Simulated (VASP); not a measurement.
```yaml
crystal:
  lattice:
    - [2.06833, -3.58245, 0.00000]
    - [2.06833, 3.58245, 0.00000]
    - [0.00000, 0.00000, 5.74472]
  atoms:
    - { symbol: Mn, position: [0.00000, 0.00000, 0.50000], spin: 3.8 }
    - { symbol: Mn, position: [0.00000, 0.00000, 0.00000], spin: 3.8 }
    - { symbol: Sb, position: [0.33333, 0.66667, 0.25000], spin: -0.2 }
    - { symbol: Sb, position: [0.66667, 0.33333, 0.75000], spin: -0.2 }
```

Calculation: r2SCAN meta-GGA, VASP's PBE PAW potentials (set 64) (plane waves; VASP). Settings: 400 eV cut-off, 8×8×5 Γ-centred mesh, first-order Methfessel-Paxton smearing of 0.10 eV, potentials Mn_pv Sb.

Unless said otherwise, spin-orbit coupling is left out, though it shifts the bands of the heavy elements here.

Q: What does the run give for the cell moment, energy per atom (σ→0), band gap (on the k-mesh) with the smallest direct gap where there is one?

A: 
```yaml
band gap (on the k-mesh): none (metal, semimetal or under 0.01 eV)
cell_moment: 7.26 μB
energy per atom (σ→0): -1977.8 kJ/mol of atoms
```

Q: Give the moment on each site (PAW-sphere projection).

A: 
```csv
site,moment (μB)
Mn1,3.78
Mn2,3.78
Sb3,-0.19
Sb4,-0.19
```

The compound is MnSb in the NiAs type structure. It was relaxed first. The start is the result of an earlier pass.
